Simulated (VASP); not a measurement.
A 63-atom supercell of SiC (zinc blende) holds Mo on the Si site with a neighbouring C vacancy in charge state +0. Two spin states are compared: a closed-shell one, run without spin polarisation (0 μB), and one with the total moment held at 2 μB. All values below come from HSE06 screened hybrid, VASP's PBE PAW potentials (set 64) (plane waves; VASP). Numerical set-up: PREC = Normal, LREAL = Auto, ISYM = 0, EDIFF = 1E-5, 400 eV cut-off, 1×1×1 Γ-centred mesh, Gaussian smearing of 0.050 eV, potentials Si C Mo.

The supercell is sampled at Γ alone, which is coarse: total energies, pressure and levels can be off, energies of defects by several tenths of an eV.

**Question.** Which spin state lies lower, and by how much?

**Answer.** The state with 2 μB lies lower, by 0.27 eV.

The cell is a supercell with a defect, built from SiC (zinc blende). The cell's shape and the atoms' positions come from PBE, and HSE06 gives the energies at these fixed structures.
